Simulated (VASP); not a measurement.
VASP runs on MoS$_{2}$ (space group P6_3/mmc) share one base input (PBE GGA, plane waves, VASP's PBE PAW potentials (set 64)) and change the settings named in each case.

### KPOINTS
```
Automatic mesh
0
Gamma
  6 6 2
0 0 0
```

**POSCAR**
```
MoS2
1
    3.2102760000     0.0000000000     0.0000000000
   -1.6051380000     2.7801810000     0.0000000000
    0.0000000000     0.0000000000    13.2811810000
Mo S
2 4
Direct
  0.0000000000   0.0000000000   0.2500000000
  0.0000000000   0.0000000000   0.7500000000
  0.3333330000   0.6666670000   0.3677400000
  0.6666670000   0.3333330000   0.6322600000
  0.6666670000   0.3333330000   0.8677400000
  0.3333330000   0.6666670000   0.1322600000
```

INCAR:
```
! general
SYSTEM  = MoS2
PREC    = Accurate
ENCUT   = 300
LREAL   = .FALSE.   ! projection in real space or not
LASPH   = .TRUE.

! electronic loop
EDIFF   = 1E-6   ! SCF stop (eV)
NELM    = 100
ALGO    = Normal
LMAXMIX = 4   ! l cut-off of mixed one-centre charges

! smearing
ISMEAR  = 0
SIGMA   = 0.01   ! width (eV)

! functional
GGA     = PE   ! PBE

! ions
ISIF    = 2   ! forces and stress, cell fixed

! output
LWAVE   = .FALSE.
LCHARG  = .FALSE.
```

POTCAR, in this order: Mo_sv S (PBE.64 set). Program: vasp_std.

```json
[
 {"change": "base run", "E(σ→0) (eV/atom)": "-7.2754", "pressure (GPa)": "-2.21", "largest force (eV/Å)": "0.201"},
 {"change": "GGA removed, POTCAR Mo_sv S (LDA.64 set)", "E(σ→0) (eV/atom)": "-8.1088", "pressure (GPa)": "-8.69", "largest force (eV/Å)": "0.666"},
 {"change": "GGA_COMPAT = .FALSE., LNONCOLLINEAR = .TRUE., LSORBIT = .TRUE., MAGMOM = 0.0 0.0 0.0 0.0 0.0 0.0 0.0 0.0 0.0 0.0 0.0 0.0 0.0 0.0 0.0 0.0 0.0 0.0, program vasp_ncl", "E(σ→0) (eV/atom)": "-7.3082", "pressure (GPa)": "-2.20", "largest force (eV/Å)": "0.199"},
 {"change": "KPOINTS 3×3×1 Γ-centred mesh", "E(σ→0) (eV/atom)": "-7.2808", "pressure (GPa)": "-2.37", "largest force (eV/Å)": "0.367"},
 {"change": "LDAU = .TRUE., LDAUJ = 0 0, LDAUL = 2 -1, LDAUTYPE = 2, LDAUU = 5.0 0", "E(σ→0) (eV/atom)": "-5.2984", "pressure (GPa)": "0.66", "largest force (eV/Å)": "0.151"}
]
```
 Energies of different potentials or functionals have different zeros.

The structure comes from a computed database's MoS2 entry; how it stands against other phases isn't given here. The cell was not relaxed at this level, forces remain on its atoms, its lattice was scaled by up to 2.5 %.
